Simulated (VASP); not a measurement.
# TmN (Fm-3m) in VASP: further runs

TmN is run at these levels: PBEsol+U; tasks: single point.

All numbers are computed with VASP 6.6.1; they aren't measurements. Logs are shortened: lines on timing, memory, paths and dates and some standing lists are left out, and cuts for length are marked.

### Step 1. The cell of the first run

It takes space group Fm-3m (No. 225, cubic). Conventional cell: a = 4.809 Å, b = 4.809 Å, c = 4.809 Å, α = 90.00°, β = 90.00°, γ = 90.00°. Within 3.2 Å of Tm (site symmetry m-3m) lie 6 N at 2.40 Å. Within 3.2 Å of N (site symmetry m-3m) lie 6 Tm at 2.40 Å.

### Step 2. Single point, PBEsol+U, collinear spin, ferromagnetic start

INCAR reads:

```
SYSTEM = TmN
PREC     = Accurate       ! precision mode
ENCUT    = 600            ! plane-wave cutoff, eV
EDIFF    = 1E-6           ! SCF threshold, eV
ISMEAR   = 0              ! smearing method
SIGMA    = 0.05           ! smearing width, eV
LREAL    = .FALSE.        ! projectors in reciprocal space
LASPH    = .TRUE.         ! aspherical terms in the spheres
NELM     = 200            ! most SCF steps
ALGO     = Normal         ! electronic algorithm
ISIF     = 2              ! what is computed and relaxed
LWAVE    = .FALSE.        ! write WAVECAR
LCHARG   = .TRUE.         ! write CHGCAR
ISPIN    = 2              ! spin polarisation
MAGMOM   = 2.01 0.14      ! initial moments
LORBIT   = 11             ! projections on sites
NUPDOWN  = 2.0            ! fixed moment
LMAXMIX  = 6              ! l up to which the mixer works
LDAU     = .TRUE.         ! DFT+U
LDAUTYPE = 2            
LDAUL    = 3 -1           ! shell
LDAUU    = 1 0            ! U, eV
LDAUJ    = 0 0          
LDAUPRINT= 1            
GGA      = PS             ! functional
LELF     = .TRUE.         ! ELF
LVHAR    = .TRUE.       
NBANDS   = 25             ! bands
GGA_COMPAT= .FALSE.
```

KPOINTS reads:

```
regular mesh
0
G
  7 7 7
  0 0 0
```

POSCAR reads:

```
TmN
1.0
    0.0000000000      2.4044996600      2.4044996600
    2.4044996600      0.0000000000      2.4044996600
    2.4044996600      2.4044996600      0.0000000000
Tm N
1 1
Direct
    0.5000000000      0.5000000000      0.5000000000
    0.0000000000      0.0000000000      0.0000000000
```

Potentials or basis: VASP PAW PBE potentials, release 64 (Tm, N).

Launch:

```
$ cat potpaw_PBE.64/Tm/POTCAR potpaw_PBE.64/N/POTCAR > POTCAR
$ mpirun -np 1 vasp_std > vasp.out
```

OUTCAR:

```text
SYSTEM = TmN
   PREC = Accurate
   ENCUT = 600
   EDIFF = 1E-6
   ISMEAR = 0
   LREAL = .FALSE.
   LASPH = .TRUE.
   NELM = 200
   ISIF = 2
   ISPIN = 2
   LORBIT = 11
   NUPDOWN = 2.0
   GGA = PS

 ion  position               nearest neighbor table
   1  0.500  0.500  0.500-   2 2.40   2 2.40   2 2.40   2 2.40   2 2.40   2 2.40
   2  0.000  0.000  0.000-   1 2.40   1 2.40   1 2.40   1 2.40   1 2.40   1 2.40

  LATTYP: Found a face centered cubic cell.
 ALAT       =     4.8089993200

  Lattice vectors:

 A1 = (   0.0000000000,   2.4044996600,   2.4044996600)
 A2 = (   2.4044996600,   0.0000000000,   2.4044996600)
 A3 = (   2.4044996600,   2.4044996600,   0.0000000000)

Analysis of symmetry for initial positions (statically):
=====================================================================
 Subroutine PRICEL returns:
 Original cell was already a primitive cell.

 Routine SETGRP: Setting up the symmetry group for a
 face centered cubic supercell.

 Subroutine GETGRP returns: Found 48 space group operations
 (whereof 48 operations were pure point group operations)
 out of a pool of 48 trial point group operations.

The static configuration has the point symmetry O_h .

Analysis of symmetry for dynamics (positions and initial velocities):
=====================================================================
 Subroutine PRICEL returns:
 Original cell was already a primitive cell.

 Routine SETGRP: Setting up the symmetry group for a
 face centered cubic supercell.

 Subroutine GETGRP returns: Found 48 space group operations
 (whereof 48 operations were pure point group operations)
 out of a pool of 48 trial point group operations.

The dynamic configuration has the point symmetry O_h .

Analysis of structural, dynamic, and magnetic symmetry:
=====================================================================
 Subroutine PRICEL returns:
 Original cell was already a primitive cell.

 Routine SETGRP: Setting up the symmetry group for a
 face centered cubic supercell.

 Subroutine GETGRP returns: Found 48 space group operations
 (whereof 48 operations were pure point group operations)
 out of a pool of 48 trial point group operations.

The overall configuration has the point symmetry O_h .

 Subroutine INISYM returns: Found 48 space group operations
 (whereof 48 operations are pure point group operations),
 and found     1 'primitive' translations

----------------------------------------------------------------------------------------

                                     Primitive cell

  volume of cell :      27.8038

  direct lattice vectors                    reciprocal lattice vectors
     0.000000000  2.404499660  2.404499660    -0.207943469  0.207943469  0.207943469
[... 118 lines left out ...]
  energy-cutoff  :      600.00
  volume of cell :       27.80
 maximum number of plane-waves:       941
   NGX = 13   NGY = 13   NGZ = 13

atom =   1  type =  1  l = 3

 onsite density matrix

spin component  1

  0.9996  0.0000  0.0026  0.0000  0.0000 -0.0000  0.0000
  0.0000  0.9949  0.0000  0.0000  0.0000  0.0000 -0.0000
  0.0026  0.0000  0.9982  0.0000 -0.0000  0.0000 -0.0000
  0.0000  0.0000  0.0000  1.0016 -0.0000  0.0000 -0.0000
  0.0000  0.0000 -0.0000 -0.0000  0.9982  0.0000 -0.0026
 -0.0000  0.0000  0.0000  0.0000  0.0000  0.9962  0.0000
  0.0000 -0.0000 -0.0000 -0.0000 -0.0026  0.0000  0.9996

spin component  2

  0.8456  0.0000 -0.1069  0.0000  0.0000 -0.0000  0.0000
  0.0000  0.0094 -0.0000 -0.0000 -0.0000  0.0000  0.0000
 -0.1069 -0.0000  0.9008  0.0000 -0.0000 -0.0000 -0.0000
  0.0000 -0.0000  0.0000  0.7629 -0.0000 -0.0000 -0.0000
  0.0000 -0.0000 -0.0000 -0.0000  0.9008 -0.0000  0.1069
 -0.0000  0.0000 -0.0000 -0.0000 -0.0000  0.9836  0.0000
  0.0000  0.0000 -0.0000 -0.0000  0.1069  0.0000  0.8456

 occupancies and eigenvectors

  o =  0.0094  v =  0.0000  0.0000  0.0000  0.0000  0.0000  0.0000  0.0000  0.0000 -1.0000  0.0000  0.0000 -0.0000  0.0000  0.0000      0.0000  0.0000  0.0000  0.0000  0.0000  0.0000  0.0000  0.0000  0.0000  0.0000  0.0000  0.0000  0.0000  0.0000
  o =  0.7629  v =  0.0000  0.0000  0.0000  0.0000  0.0000  0.0000  0.0000  0.0000 -0.0000 -0.0000 -0.9995 -0.0185 -0.0000  0.0239      0.0000  0.0000  0.0000  0.0000  0.0000  0.0000  0.0000  0.0000  0.0000  0.0000  0.0000  0.0000  0.0000  0.0000
  o =  0.7629  v =  0.0000  0.0000  0.0000  0.0000  0.0000  0.0000  0.0000 -0.7906  0.0000 -0.6124  0.0000  0.0000 -0.0000  0.0000      0.0000  0.0000  0.0000  0.0000  0.0000  0.0000  0.0000  0.0000  0.0000  0.0000  0.0000  0.0000  0.0000  0.0000
  o =  0.7629  v =  0.0000  0.0000  0.0000  0.0000  0.0000  0.0000  0.0000  0.0000  0.0000  0.0000  0.0302 -0.6121  0.0000  0.7902      0.0000  0.0000  0.0000  0.0000  0.0000  0.0000  0.0000  0.0000  0.0000  0.0000  0.0000  0.0000  0.0000  0.0000
  o =  0.9836  v =  0.0000  0.0000  0.0000  0.0000  0.0000  0.0000  0.0000  0.0000 -0.0000  0.0000  0.0000  0.0003 -1.0000  0.0003      0.0000  0.0000  0.0000  0.0000  0.0000  0.0000  0.0000  0.0000  0.0000  0.0000  0.0000  0.0000  0.0000  0.0000
  o =  0.9836  v =  0.0000  0.0000  0.0000  0.0000  0.0000  0.0000  0.0000 -0.6124  0.0000  0.7906 -0.0000 -0.0000  0.0000 -0.0000      0.0000  0.0000  0.0000  0.0000  0.0000  0.0000  0.0000  0.0000  0.0000  0.0000  0.0000  0.0000  0.0000  0.0000
  o =  0.9836  v =  0.0000  0.0000  0.0000  0.0000  0.0000  0.0000  0.0000  0.0000  0.0000  0.0000 -0.0000  0.7906  0.0004  0.6124      0.0000  0.0000  0.0000  0.0000  0.0000  0.0000  0.0000  0.0000  0.0000  0.0000  0.0000  0.0000  0.0000  0.0000
  o =  0.9949  v =  0.0000  1.0000 -0.0000 -0.0000 -0.0000  0.0000 -0.0000  0.0000  0.0000  0.0000  0.0000  0.0000  0.0000  0.0000      0.0000  0.0000  0.0000  0.0000  0.0000  0.0000  0.0000  0.0000  0.0000  0.0000  0.0000  0.0000  0.0000  0.0000
  o =  0.9962  v =  0.6124 -0.0000 -0.7906  0.0000 -0.0044  0.0001 -0.0034  0.0000  0.0000  0.0000  0.0000  0.0000  0.0000  0.0000      0.0000  0.0000  0.0000  0.0000  0.0000  0.0000  0.0000  0.0000  0.0000  0.0000  0.0000  0.0000  0.0000  0.0000
  o =  0.9962  v = -0.0034 -0.0000  0.0044  0.0000 -0.7905 -0.0062 -0.6124  0.0000  0.0000  0.0000  0.0000  0.0000  0.0000  0.0000      0.0000  0.0000  0.0000  0.0000  0.0000  0.0000  0.0000  0.0000  0.0000  0.0000  0.0000  0.0000  0.0000  0.0000
  o =  0.9962  v =  0.0001  0.0000 -0.0001  0.0000  0.0049 -1.0000  0.0038  0.0000  0.0000  0.0000  0.0000  0.0000  0.0000  0.0000      0.0000  0.0000  0.0000  0.0000  0.0000  0.0000  0.0000  0.0000  0.0000  0.0000  0.0000  0.0000  0.0000  0.0000
  o =  1.0016  v = -0.0000  0.0000  0.0000  0.9997  0.0143  0.0000 -0.0184  0.0000  0.0000  0.0000  0.0000  0.0000  0.0000  0.0000      0.0000  0.0000  0.0000  0.0000  0.0000  0.0000  0.0000  0.0000  0.0000  0.0000  0.0000  0.0000  0.0000  0.0000
  o =  1.0016  v = -0.0000  0.0000 -0.0000 -0.0233  0.6122 -0.0000 -0.7904  0.0000  0.0000  0.0000  0.0000  0.0000  0.0000  0.0000      0.0000  0.0000  0.0000  0.0000  0.0000  0.0000  0.0000  0.0000  0.0000  0.0000  0.0000  0.0000  0.0000  0.0000
  o =  1.0016  v =  0.7906  0.0000  0.6124  0.0000  0.0000  0.0000 -0.0000  0.0000  0.0000  0.0000  0.0000  0.0000  0.0000  0.0000      0.0000  0.0000  0.0000  0.0000  0.0000  0.0000  0.0000  0.0000  0.0000  0.0000  0.0000  0.0000  0.0000  0.0000

 number of electron      27.9999998 magnetization       2.0000026

 Free energy of the ion-electron system (eV)
  ---------------------------------------------------
  ext. energy  EPLUGINS =         0.00000000
  ---------------------------------------------------
  free energy    TOTEN  =       -15.53153259 eV

  energy without entropy =      -15.52566832  energy(sigma->0) =      -15.52860046

 E-fermi :   2.8536     XC(G=0): -12.3969

 val. band max:        3.3891194191   @ k =   0.0000   0.0000   0.0000
 cond. band min:       2.8569488500   @ k =  -0.2857   0.1429   0.0000
 fundamental gap:     -0.5321705691
 Fermi energy:         3.4487901117

 spin component 1

 k-point     1 :       0.0000    0.0000    0.0000
  band No.  band energies     occupation
      1     -46.8115      1.00000
      2     -19.4551      1.00000
      3     -19.4551      1.00000
      4     -19.4551      1.00000
      5     -10.5072      1.00000
      6      -0.1207      1.00000
[... 549 lines left out ...]
     24      20.2773      0.00000
     25      24.0661      0.00000
 Fermi energy:         2.8535970814

 spin component 2

 k-point     1 :       0.0000    0.0000    0.0000
  band No.  band energies     occupation
      1     -46.0552      1.00000
      2     -18.9169      1.00000
      3     -18.9169      1.00000
      4     -18.9169      1.00000
      5     -10.2239      1.00000
      6       1.7161      1.00000
[... 549 lines left out ...]
     24      20.4875      0.00000
     25      24.2621      0.00000

------------------------ aborting loop because EDIFF is reached ----------------------------------------

  FORCE on cell =-STRESS in cart. coord.  units (eV):
  Direction    XX          YY          ZZ          XY          YZ          ZX
  --------------------------------------------------------------------------------------
  -------------------------------------------------------------------------------------
  Total       -0.7169931     -0.7169931     -0.7169931     -0.0000000      0.0000000      0.0000000
  in kB      -41.3162968    -41.3162968    -41.3162968     -0.0000000      0.0000000      0.0000000
  external PRESSURE =     -41.3162968 kB  Pullay stress =       0.0000000 kB

 VOLUME and BASIS-vectors are now :
 -----------------------------------------------------------------------------
  energy-cutoff  :      600.00
  volume of cell :       27.80
      direct lattice vectors                 reciprocal lattice vectors
     0.000000000  2.404499660  2.404499660    -0.207943469  0.207943469  0.207943469
     2.404499660  0.000000000  2.404499660     0.207943469 -0.207943469  0.207943469
     2.404499660  2.404499660  0.000000000     0.207943469  0.207943469 -0.207943469

 POSITION                                       TOTAL-FORCE (eV/Angst)
 -----------------------------------------------------------------------------------
      2.40450      2.40450      2.40450        -0.000000      0.000000     -0.000000
      0.00000      0.00000      0.00000         0.000000     -0.000000      0.000000
 -----------------------------------------------------------------------------------
    total drift:                                0.000000      0.000000      0.000000

  FREE ENERGIE OF THE ION-ELECTRON SYSTEM (eV)
  ---------------------------------------------------
  free  energy   TOTEN  =       -15.5315325903 eV

  energy  without entropy=      -15.5256683233  energy(sigma->0) =      -15.52860046

 total charge

# of ion       s       p       d       f       tot
--------------------------------------------------
    1        2.143   6.081   0.638  12.225  21.087
    2        1.240   2.378   0.000   0.000   3.618
--------------------------------------------------
tot          3.383   8.459   0.638  12.225  24.705

 magnetization (x)

# of ion       s       p       d       f       tot
--------------------------------------------------
    1        0.002  -0.006   0.020   1.739   1.754
    2        0.005   0.154   0.000   0.000   0.159
--------------------------------------------------
tot          0.007   0.148   0.020   1.739   1.913
```

Wall time 1.9 min (1 thread of Intel Xeon 8481C, shared host); peak memory 0.21 GiB.

Results:

```
Free energy                                           : -15.5315 eV
Pressure                                              : -4.1 GPa
Net moment                                            : 2.00 μB per cell
Site moments                                          : Tm +1.75; N +0.16 μB
Valence electrons inside the program's atomic spheres : Tm 21.09; N 3.62
```

Eigenvalues of the final occupation matrices:
```
    site  spin  trace                         eigenvalues
site 1 f     1   6.99  0.99 1.00 1.00 1.00 1.00 1.00 1.00
site 1 f     2   5.25  0.01 0.76 0.76 0.76 0.98 0.98 0.98
```

Caveat: the magnetic or orbital state may not be the lowest; the cell stands under tension; the PAW data sets were made with another functional, which shifts forces and pressure a little; spin-orbit coupling is left out, which moves the levels of the heavy elements; the total moment is fixed, so each spin has its own Fermi level and the state may be an excited one.

### Step 3. Single point, PBEsol+U, collinear spin, zero start

INCAR reads:

```
ALGO = Normal
EDIFF = 1E-6
ENCUT = 600
GGA = PS
GGA_COMPAT = False
ISIF = 2
ISMEAR = 0
ISPIN = 2
LASPH = True
LCHARG = True
LDAU = True
LDAUJ = 0 0
LDAUL = 3 -1
LDAUPRINT = 1
LDAUTYPE = 2
LDAUU = 1 0
LELF = True
LMAXMIX = 6
LORBIT = 11
LREAL = False
LVHAR = True
LWAVE = False
MAGMOM = 0 0
NBANDS = 25
NELM = 200
NUPDOWN = 0.0
PREC = Accurate
SIGMA = 0.05
```

KPOINTS reads:

```
k-points
0
Gamma
  7 7 7
```

POSCAR is that of step 2.

Potentials or basis: VASP PAW PBE potentials, release 64 (Tm, N).

Launch:

```
$ cat potpaw_PBE.64/Tm/POTCAR potpaw_PBE.64/N/POTCAR > POTCAR
$ mpirun -np 1 vasp_std > vasp.out
```

It took 75 s on 1 thread of Intel Xeon 8481C, shared host; peak memory 0.21 GiB.

The run converged. Its results:

| Item | Value |
| --- | --- |
| Free energy | -14.9175 eV |
| Pressure | -6.2 GPa |
| Net moment | 0.00 μB per cell |
| Valence electrons inside the program's atomic spheres | Tm 21.16; N 3.60 |

Eigenvalues of the final occupation matrices:
```
    site  spin  trace                         eigenvalues
site 1 f     1   6.19  0.77 0.77 0.77 0.96 0.98 0.98 0.98
site 1 f     2   6.17  0.78 0.78 0.78 0.94 0.94 0.94 0.98
```

Caveat: the magnetic or orbital state may not be the lowest; the cell stands under tension; the PAW data sets were made with another functional, which shifts forces and pressure a little; spin-orbit coupling is left out, which moves the levels of the heavy elements; the total moment is fixed, so each spin has its own Fermi level.
